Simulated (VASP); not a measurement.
These are PBE GGA, VASP's PBE PAW potentials (set 64) (plane waves; VASP) values and carry that method's errors.

VASP input:

### INCAR
```
ALGO = Fast
EDIFF = 1E-5
EDIFFG = -0.03
ENCUT = 400
GGA = PE
IBRION = 2
ISIF = 2
ISMEAR = 0
ISYM = 0
LASPH = .TRUE.
LCHARG = .FALSE.
LMAXMIX = 4
LREAL = Auto
LWAVE = .TRUE.
NELECT = 262.0
NELM = 100
NELMIN = 4
NSW = 60
PREC = Normal
SIGMA = 0.05
SYSTEM = CuGa31As32
```

**POSCAR**
```
CuGa31As32
1
   11.5222104216     0.0000000000     0.0000000000
    0.0000000000    11.5222104216    -0.0000000000
   -0.0000000000    -0.0000000000    11.5222104216
Ga As Cu
31 32 1
Direct
  0.5000000000   0.0000000000   0.0000000000
  0.7500000000   0.2500000000   0.0000000000
  0.7500000000   0.0000000000   0.2500000000
  0.0000000000   0.0000000000   0.0000000000
  0.2500000000   0.2500000000   0.0000000000
  0.5000000000   0.5000000000   0.0000000000
  0.7500000000   0.7500000000   0.0000000000
  0.2500000000   0.0000000000   0.2500000000
  0.5000000000   0.2500000000   0.2500000000
  0.7500000000   0.5000000000   0.2500000000
  0.5000000000   0.0000000000   0.5000000000
  0.7500000000   0.2500000000   0.5000000000
  0.7500000000   0.0000000000   0.7500000000
  0.0000000000   0.5000000000   0.0000000000
  0.2500000000   0.7500000000   0.0000000000
  0.0000000000   0.2500000000   0.2500000000
  0.2500000000   0.5000000000   0.2500000000
  0.5000000000   0.7500000000   0.2500000000
  0.0000000000   0.0000000000   0.5000000000
  0.2500000000   0.2500000000   0.5000000000
  0.7500000000   0.7500000000   0.5000000000
  0.2500000000   0.0000000000   0.7500000000
  0.5000000000   0.2500000000   0.7500000000
  0.7500000000   0.5000000000   0.7500000000
  0.0000000000   0.7500000000   0.2500000000
  0.0000000000   0.5000000000   0.5000000000
  0.2500000000   0.7500000000   0.5000000000
  0.0000000000   0.2500000000   0.7500000000
  0.2500000000   0.5000000000   0.7500000000
  0.5000000000   0.7500000000   0.7500000000
  0.0000000000   0.7500000000   0.7500000000
  0.6250000000   0.1250000000   0.1250000000
  0.8750000000   0.3750000000   0.1250000000
  0.8750000000   0.1250000000   0.3750000000
  0.1250000000   0.1250000000   0.1250000000
  0.3750000000   0.3750000000   0.1250000000
  0.6250000000   0.6250000000   0.1250000000
  0.8750000000   0.8750000000   0.1250000000
  0.3750000000   0.1250000000   0.3750000000
  0.6254130000   0.3791350000   0.3785160000
  0.8750000000   0.6250000000   0.3750000000
  0.6250000000   0.1250000000   0.6250000000
  0.8750000000   0.3750000000   0.6250000000
  0.8750000000   0.1250000000   0.8750000000
  0.1250000000   0.6250000000   0.1250000000
  0.3750000000   0.8750000000   0.1250000000
  0.1250000000   0.3750000000   0.3750000000
  0.3759360000   0.6266890000   0.3753570000
  0.6250000000   0.8750000000   0.3750000000
  0.1250000000   0.1250000000   0.6250000000
  0.3760740000   0.3791450000   0.6264650000
  0.6228940000   0.6213760000   0.6265390000
  0.8750000000   0.8750000000   0.6250000000
  0.3750000000   0.1250000000   0.8750000000
  0.6250000000   0.3750000000   0.8750000000
  0.8750000000   0.6250000000   0.8750000000
  0.1250000000   0.8750000000   0.3750000000
  0.1250000000   0.6250000000   0.6250000000
  0.3750000000   0.8750000000   0.6250000000
  0.1250000000   0.3750000000   0.8750000000
  0.3750000000   0.6250000000   0.8750000000
  0.6250000000   0.8750000000   0.8750000000
  0.1250000000   0.8750000000   0.8750000000
  0.4995300000   0.4975620000   0.5034130000
```

KPOINTS:
```
Automatic mesh
0
Gamma
1 1 1
0 0 0
```

POTCAR, in this order: Ga As Cu (PBE.64 set). Program: vasp_gam.

Output of the run:

**OUTCAR**
```
 ion  position               nearest neighbor table
   1  0.500  0.000  0.000-  32 2.49  46 2.49  54 2.49  62 2.49
   2  0.750  0.250  0.000-  32 2.49  33 2.49  44 2.49  55 2.49
   3  0.750  0.000  0.250-  32 2.49  34 2.49  38 2.49  49 2.49
   4  0.000  0.000  0.000-  35 2.49  38 2.49  44 2.49  63 2.49
   5  0.250  0.250  0.000-  35 2.49  36 2.49  54 2.49  60 2.49
   6  0.500  0.500  0.000-  36 2.49  37 2.49  55 2.49  61 2.49
   7  0.750  0.750  0.000-  37 2.49  38 2.49  56 2.49  62 2.49
   8  0.250  0.000  0.250-  35 2.49  39 2.49  46 2.49  57 2.49
   9  0.500  0.250  0.250-  32 2.49  36 2.49  39 2.49  40 2.55
  10  0.750  0.500  0.250-  40 2.49  37 2.49  33 2.49  41 2.49
  11  0.500  0.000  0.500-  39 2.49  42 2.49  49 2.49  59 2.49
  12  0.750  0.250  0.500-  34 2.49  42 2.49  43 2.49  40 2.50
  13  0.750  0.000  0.750-  42 2.49  44 2.49  53 2.49  62 2.49
  14  0.000  0.500  0.000-  33 2.49  45 2.49  56 2.49  60 2.49
  15  0.250  0.750  0.000-  45 2.49  46 2.49  61 2.49  63 2.49
  16  0.000  0.250  0.250-  33 2.49  34 2.49  35 2.49  47 2.49
  17  0.250  0.500  0.250-  36 2.49  45 2.49  47 2.49  48 2.51
  18  0.500  0.750  0.250-  48 2.48  46 2.49  37 2.49  49 2.49
  19  0.000  0.000  0.500-  34 2.49  50 2.49  53 2.49  57 2.49
  20  0.250  0.250  0.500-  39 2.49  47 2.49  50 2.49  51 2.54
  21  0.750  0.750  0.500-  41 2.49  49 2.49  53 2.49  52 2.54
  22  0.250  0.000  0.750-  50 2.49  54 2.49  59 2.49  63 2.49
  23  0.500  0.250  0.750-  42 2.49  54 2.49  55 2.49  51 2.51
  24  0.750  0.500  0.750-  52 2.47  43 2.49  55 2.49  56 2.49
...
```

**OSZICAR**
```
...
RMM:   9    -0.266433803454E+03    0.44917E+02   -0.27745E+01   350   0.138E+01    0.881E+00
RMM:  10    -0.267127151770E+03   -0.69335E+00   -0.16652E+00   352   0.309E+00    0.943E+00
RMM:  11    -0.267238310515E+03   -0.11116E+00   -0.59631E-01   346   0.224E+00    0.101E+01
RMM:  12    -0.265101281127E+03    0.21370E+01   -0.19278E+00   376   0.346E+00    0.719E+00
RMM:  13    -0.265048201051E+03    0.53080E-01   -0.82715E-02   386   0.585E-01    0.710E+00
RMM:  14    -0.265068623696E+03   -0.20423E-01   -0.12522E-02   408   0.229E-01    0.712E+00
RMM:  15    -0.264352498157E+03    0.71613E+00   -0.41999E-01   423   0.116E+00    0.565E+00
RMM:  16    -0.263639320853E+03    0.71318E+00   -0.10069E+00   463   0.207E+00    0.282E+00
RMM:  17    -0.263640236195E+03   -0.91534E-03   -0.12243E-02   420   0.186E-01    0.284E+00
RMM:  18    -0.263632296544E+03    0.79397E-02   -0.22101E-03   405   0.756E-02    0.277E+00
RMM:  19    -0.263544169486E+03    0.88127E-01   -0.60752E-02   466   0.528E-01    0.197E+00
RMM:  20    -0.263529190890E+03    0.14979E-01   -0.70910E-03   411   0.991E-02    0.184E+00
RMM:  21    -0.263480145680E+03    0.49045E-01   -0.44418E-02   453   0.418E-01    0.102E+00
RMM:  22    -0.263461388801E+03    0.18757E-01   -0.72762E-02   470   0.515E-01    0.227E-01
RMM:  23    -0.263461111622E+03    0.27718E-03   -0.11376E-03   395   0.799E-02    0.109E-01
RMM:  24    -0.263461133497E+03   -0.21875E-04   -0.11516E-03   354   0.897E-02    0.923E-02
RMM:  25    -0.263461111642E+03    0.21855E-04   -0.11542E-04   307   0.210E-02    0.826E-02
RMM:  26    -0.263461078824E+03    0.32818E-04   -0.56855E-05   247   0.190E-02    0.768E-02
RMM:  27    -0.263460990899E+03    0.87925E-04   -0.34302E-04   309   0.386E-02    0.154E-02
RMM:  28    -0.263460987761E+03    0.31374E-05   -0.13623E-05   203   0.136E-02
   1 F= -.26346099E+03 E0= -.26342180E+03  d E =-.263461E+03
       N       E                     dE             d eps       ncg     rms          rms(c)
DAV:   1    -0.263509893846E+03   -0.48903E-01   -0.20121E+00   376   0.251E+00    0.427E-01
RMM:   2    -0.263518931845E+03   -0.90380E-02   -0.10464E-01   380   0.755E-01    0.215E-01
RMM:   3    -0.263521022813E+03   -0.20910E-02   -0.24238E-02   400   0.448E-01    0.304E-01
RMM:   4    -0.263520433389E+03    0.58942E-03   -0.73112E-03   401   0.224E-01    0.855E-02
RMM:   5    -0.263520425911E+03    0.74789E-05   -0.18763E-03   350   0.677E-02    0.407E-02
RMM:   6    -0.263520455199E+03   -0.29288E-04   -0.47471E-04   366   0.384E-02    0.161E-02
RMM:   7    -0.263520455611E+03   -0.41162E-06   -0.64267E-05   261   0.242E-02
   2 F= -.26352046E+03 E0= -.26348103E+03  d E =-.594678E-01
       N       E                     dE             d eps       ncg     rms          rms(c)
DAV:   1    -0.263534743884E+03   -0.14289E-01   -0.25288E+00   352   0.283E+00    0.492E-01
RMM:   2    -0.263546141987E+03   -0.11398E-01   -0.13191E-01   379   0.874E-01    0.271E-01
RMM:   3    -0.263548785398E+03   -0.26434E-02   -0.34721E-02   407   0.533E-01    0.336E-01
RMM:   4    -0.263548008649E+03    0.77675E-03   -0.83818E-03   404   0.249E-01    0.963E-02
RMM:   5    -0.263548005750E+03    0.28987E-05   -0.24009E-03   356   0.783E-02    0.438E-02
RMM:   6    -0.263548045352E+03   -0.39602E-04   -0.56544E-04   371   0.422E-02    0.195E-02
RMM:   7    -0.263548045895E+03   -0.54259E-06   -0.70767E-05   265   0.272E-02
   3 F= -.26354805E+03 E0= -.26350846E+03  d E =-.870581E-01
       N       E                     dE             d eps       ncg     rms          rms(c)
DAV:   1    -0.263548211619E+03   -0.16627E-03   -0.64681E-02   384   0.455E-01    0.755E-02
RMM:   2    -0.263548513921E+03   -0.30230E-03   -0.34843E-03   391   0.135E-01    0.255E-02
RMM:   3    -0.263548575653E+03   -0.61732E-04   -0.64122E-04   367   0.591E-02    0.395E-02
RMM:   4    -0.263548564746E+03    0.10907E-04   -0.11288E-04   267   0.387E-02    0.139E-02
RMM:   5    -0.263548563989E+03    0.75687E-06   -0.50804E-05   236   0.167E-02
   4 F= -.26354856E+03 E0= -.26350897E+03  d E =-.875762E-01
       N       E                     dE             d eps       ncg     rms          rms(c)
DAV:   1    -0.263565483530E+03   -0.16919E-01   -0.12875E+00   336   0.207E+00    0.301E-01
RMM:   2    -0.263570291347E+03   -0.48078E-02   -0.56735E-02   377   0.585E-01    0.174E-01
RMM:   3    -0.263571285570E+03   -0.99422E-03   -0.14002E-02   404   0.352E-01    0.208E-01
RMM:   4    -0.263571075670E+03    0.20990E-03   -0.37188E-03   400   0.166E-01    0.664E-02
RMM:   5    -0.263571068678E+03    0.69914E-05   -0.87087E-04   351   0.511E-02    0.303E-02
RMM:   6    -0.263571082439E+03   -0.13761E-04   -0.18675E-04   334   0.276E-02    0.111E-02
RMM:   7    -0.263571083256E+03   -0.81667E-06   -0.36489E-05   226   0.206E-02
   5 F= -.26357108E+03 E0= -.26353150E+03  d E =-.225193E-01
       N       E                     dE             d eps       ncg     rms          rms(c)
DAV:   1    -0.263573912457E+03   -0.28300E-02   -0.95557E-01   344   0.179E+00    0.262E-01
RMM:   2    -0.263577453830E+03   -0.35414E-02   -0.41842E-02   375   0.506E-01    0.152E-01
RMM:   3    -0.263578211173E+03   -0.75734E-03   -0.10852E-02   402   0.313E-01    0.177E-01
RMM:   4    -0.263578069720E+03    0.14145E-03   -0.28264E-03   392   0.149E-01    0.577E-02
RMM:   5    -0.263578076357E+03   -0.66364E-05   -0.79054E-04   353   0.486E-02    0.211E-02
RMM:   6    -0.263578089041E+03   -0.12684E-04   -0.14673E-04   308   0.244E-02    0.118E-02
RMM:   7    -0.263578089756E+03   -0.71550E-06   -0.21389E-05   211   0.158E-02
   6 F= -.26357809E+03 E0= -.26353857E+03  d E =-.295258E-01
       N       E                     dE             d eps       ncg     rms          rms(c)
DAV:   1    -0.263581381585E+03   -0.32925E-02   -0.22881E-01   352   0.903E-01    0.164E-01
RMM:   2    -0.263582484987E+03   -0.11034E-02   -0.13131E-02   389   0.276E-01    0.547E-02
RMM:   3    -0.263582712935E+03   -0.22795E-03   -0.25005E-03   426   0.119E-01    0.498E-02
RMM:   4    -0.263582704666E+03    0.82692E-05   -0.28322E-04   325   0.549E-02    0.341E-02
RMM:   5    -0.263582689489E+03    0.15177E-04   -0.13217E-04   322   0.318E-02    0.123E-02
RMM:   6    -0.263582692985E+03   -0.34961E-05   -0.44234E-05   230   0.159E-02
   7 F= -.26358269E+03 E0= -.26354320E+03  d E =-.460323E-02
       N       E                     dE             d eps       ncg     rms          rms(c)
DAV:   1    -0.263582739590E+03   -0.50101E-04   -0.22582E-02   384   0.286E-01    0.524E-02
RMM:   2    -0.263582855138E+03   -0.11555E-03   -0.13689E-03   385   0.892E-02    0.173E-02
RMM:   3    -0.263582878543E+03   -0.23406E-04   -0.25459E-04   362   0.355E-02    0.115E-02
RMM:   4    -0.263582880291E+03   -0.17481E-05   -0.29231E-05   226   0.225E-02
   8 F= -.26358288E+03 E0= -.26354340E+03  d E =-.479054E-02
       N       E                     dE             d eps       ncg     rms          rms(c)
DAV:   1    -0.263582885161E+03   -0.66181E-05   -0.71384E-04   448   0.649E-02    0.100E-02
RMM:   2    -0.263582888082E+03   -0.29211E-05   -0.37711E-05   237   0.144E-02    0.486E-03
RMM:   3    -0.263582888887E+03   -0.80413E-06   -0.91293E-06   184   0.120E-02    0.643E-03
RMM:   4    -0.263582888451E+03    0.43542E-06   -0.29814E-06   174   0.803E-03
   9 F= -.26358289E+03 E0= -.26354342E+03  d E =-.479870E-02
       N       E                     dE             d eps       ncg     rms          rms(c)
DAV:   1    -0.263583414197E+03   -0.52531E-03   -0.30926E-02   336   0.333E-01    0.584E-02
RMM:   2    -0.263583567923E+03   -0.15373E-03   -0.18757E-03   383   0.101E-01    0.202E-02
RMM:   3    -0.263583604345E+03   -0.36422E-04   -0.37352E-04   390   0.477E-02    0.223E-02
RMM:   4    -0.263583602200E+03    0.21446E-05   -0.51681E-05   246   0.275E-02
  10 F= -.26358360E+03 E0= -.26354412E+03  d E =-.713749E-03
```

### OUTCAR
```
------------------------ aborting loop because EDIFF is reached ----------------------------------------
  FORCE on cell =-STRESS in cart. coord.  units (eV):
  Direction    XX          YY          ZZ          XY          YZ          ZX
  --------------------------------------------------------------------------------------
  Total      -17.2431635    -17.3947620    -17.1584871     -0.1138179      0.0369213     -0.0886640
  in kB      -18.0600988    -18.2188796    -17.9714107     -0.1192103      0.0386705     -0.0928647
  external PRESSURE =     -18.0834630 kB  Pullay stress =       0.0000000 kB
  volume of cell :     1529.70
      direct lattice vectors                 reciprocal lattice vectors
    11.522210422  0.000000000  0.000000000     0.086788903  0.000000000  0.000000000
     0.000000000 11.522210422  0.000000000     0.000000000  0.086788903  0.000000000
     0.000000000  0.000000000 11.522210422     0.000000000  0.000000000  0.086788903
  FREE ENERGIE OF THE ION-ELECTRON SYSTEM (eV)
  ---------------------------------------------------
  free  energy   TOTEN  =      -263.5836022000 eV

  energy  without entropy=     -263.5046476308  energy(sigma->0) =     -263.54412492

 reached required accuracy - stopping structural energy minimisation
```
(Selected blocks of OUTCAR.)

**CONTCAR**
```
CuGa31As32
   1.00000000000000
    11.5222104216000005    0.0000000000000000    0.0000000000000000
     0.0000000000000000   11.5222104216000005    0.0000000000000000
     0.0000000000000000    0.0000000000000000   11.5222104216000005
  Ga              As              Cu
    31    32     1
Direct
     0.5000554800559106    0.0001670892258631    0.0001719228805684
     0.7499933018279850    0.2498642965814933    0.0000195105475273
     0.7499341699647227    0.9997560349175919    0.2501706490570830
     0.0000132099316046    0.9999760311927294    0.9999943977919898
     0.2502341312620002    0.2500951792955352    0.0004633549034531
     0.4999802140299612    0.5000261283110459    0.0001848869710136
     0.7499159158672060    0.7499572784348337    0.0002493975153112
     0.2502585746547208    0.0005766607342530    0.2502600571308971
     0.5016151610775926    0.2523645702489827    0.2522916297776196
     0.7480372958788692    0.4985336540930062    0.2521384203946702
     0.5000053857324764    0.0001240882193777    0.4999978474757208
     0.7479701595888025    0.2522303757687682    0.4985141573986500
     0.7498612733126481    0.0003325561812625    0.7498314866928470
     0.9999360892808389    0.4999417242681197    0.0002710315314646
     0.2499634346951334    0.7500967339770211    0.9999940637937328
     0.0003777606953339    0.2501220290987187    0.2501694913586473
     0.2521791585162358    0.5015552791431892    0.2521645128990517
     0.4986852579080265    0.7480036115439500    0.2520952963415905
     0.9999041882169917    0.0000269528543797    0.5000208819145177
     0.2520757918494980    0.2522151765179602    0.5016012270812326
     0.7478391166133906    0.7477609945031235    0.5016286745129298
     0.2500720372849355    0.9998130402588882    0.7499210216221078
     0.4985690736474901    0.2520705400757907    0.7481309142296275
     0.7481418737294897    0.5011009504422564    0.7483059595409833
     0.9997327954292332    0.7499921397753925    0.2501555607338576
     0.0000587935848777    0.5000809187813902    0.4999605376484706
     0.2521082523557133    0.7480200840143634    0.4986222193748372
     0.9998912357303642    0.2499225245951015    0.7499391347828234
     0.2515187610116640    0.4988986866814572    0.7486259892647555
     0.5013307867528980    0.7479833047346300    0.7481750537089532
     0.0001557445131304    0.7500639621339830    0.7498647898710581
     0.6252396395807066    0.1252410764414951    0.1254376030463296
     0.8748117622953651    0.3746924825183919    0.1253396395414766
     0.8747899610733715    0.1252741633828734    0.3747796896548372
     0.1249622465207165    0.1249648257517913    0.1249898485049451
     0.3752440272471148    0.3752416189588536    0.1256898801132535
     0.6248634965613369    0.6248109313917207    0.1256062033651092
     0.8750496584853197    0.8751157043050843    0.1249727122018967
     0.3753026493217546    0.1258100732102157    0.3753414272238768
     0.6202886469272751    0.3802268777109008    0.3800808618094752
     0.8744546105759007    0.6248877750556168    0.3752577746889276
     0.6247707893368682    0.1256879975237588    0.6247593684783633
     0.8746383032845705    0.3751380796484876    0.6248565505569204
     0.8750669913231525    0.1249045135473687    0.8750853588389972
     0.1251657075082438    0.6252723033902744    0.1253340949273807
     0.3747830136889572    0.8749459213948508    0.1253573789682068
     0.1256400729061725    0.3752534647772195    0.3752481258914450
     0.3796804570337902    0.6205112679928526    0.3797617420339934
     0.6248364204831924    0.8744568681170996    0.3753226333361827
     0.1252145176960469    0.1251452917006173    0.6252487324368491
     0.3790161109687414    0.3798056443009906    0.6214471833321481
     0.6205461258611540    0.6202996563647792    0.6212170129273437
     0.8747100136347473    0.8748691461162036    0.6252656728065115
     0.3747274334804366    0.1251702130205145    0.8749197735490720
     0.6248560812979220    0.3750503128529565    0.8747625113236154
     0.8749258488992901    0.6252987981303894    0.8749400981722513
     0.1252270657737528    0.8749614151677128    0.3747893949176793
     0.1254783656597898    0.6249477435400641    0.6248286475963525
     0.3752242157597161    0.8745455670569190    0.6248528771529660
     0.1250249511881322    0.3746436734277863    0.8751408933625979
     0.3750787281962312    0.6249644821003424    0.8747711305005793
     0.6252567606083359    0.8749785198061694    0.8749060311738890
     0.1249228753894434    0.8751240287523386    0.8750650592391509
     0.4996350264327159    0.4999939659389007    0.5009800095793897
```

File OUTCAR:
```
 val. band max:        1.7763765836   @ k =   0.0000   0.0000   0.0000

 cond. band min:       2.4794849501   @ k =   0.0000   0.0000   0.0000


 Fermi energy:         2.4652942652

 k-point     1 :       0.0000    0.0000    0.0000
  band No.  band energies     occupation
      1      -9.9665      2.00000
      2      -9.1799      2.00000
      3      -9.1795      2.00000
      4      -9.1733      2.00000
      5      -9.1732      2.00000
      6      -9.1716      2.00000
      7      -9.1209      2.00000
      8      -8.5856      2.00000
      9      -8.5843      2.00000
     10      -8.5834      2.00000
     11      -8.5826      2.00000
     12      -8.5815      2.00000
     13      -8.5808      2.00000
     14      -8.5805      2.00000
     15      -8.5800      2.00000
     16      -8.5757      2.00000
     17      -8.5746      2.00000
     18      -8.5742      2.00000
     19      -8.5646      2.00000
     20      -8.4583      2.00000
     21      -8.4580      2.00000
     22      -8.4565      2.00000
     23      -8.3001      2.00000
     24      -7.8674      2.00000
     25      -7.8667      2.00000
     26      -7.8660      2.00000
     27      -7.8123      2.00000
     28      -7.8113      2.00000
     29      -7.8106      2.00000
     30      -7.7640      2.00000
     31      -7.7633      2.00000
     32      -7.7626      2.00000
     33      -4.2112      2.00000
     34      -4.2105      2.00000
     35      -4.2064      2.00000
     36      -4.0331      2.00000
     37      -4.0322      2.00000
     38      -4.0305      2.00000
     39      -4.0298      2.00000
     40      -4.0293      2.00000
     41      -3.9894      2.00000
     42      -3.9719      2.00000
     43      -3.9708      2.00000
     44      -3.9705      2.00000
     45      -3.7169      2.00000
     46      -3.1606      2.00000
     47      -3.1593      2.00000
     48      -3.1582      2.00000
     49      -3.1438      2.00000
     50      -3.1434      2.00000
     51      -3.1309      2.00000
...
```

The cell is charged, with a uniform compensating background. The supercell is sampled at Γ alone, which is coarse: total energies, pressure and levels can be off, energies of defects by several tenths of an eV.

The cell is a supercell with a defect, built from GaAs (zinc blende): Cu_Ga, charge +2. The run is not spin-polarised, so no state with unpaired spins was tried. The printed band edges don't bound a gap: the "cond. band min" belongs to three nearly degenerate levels at 2.48 eV (bands 131 to 133) that are partly filled, with occupations of 0.63 to 0.69 out of 2.
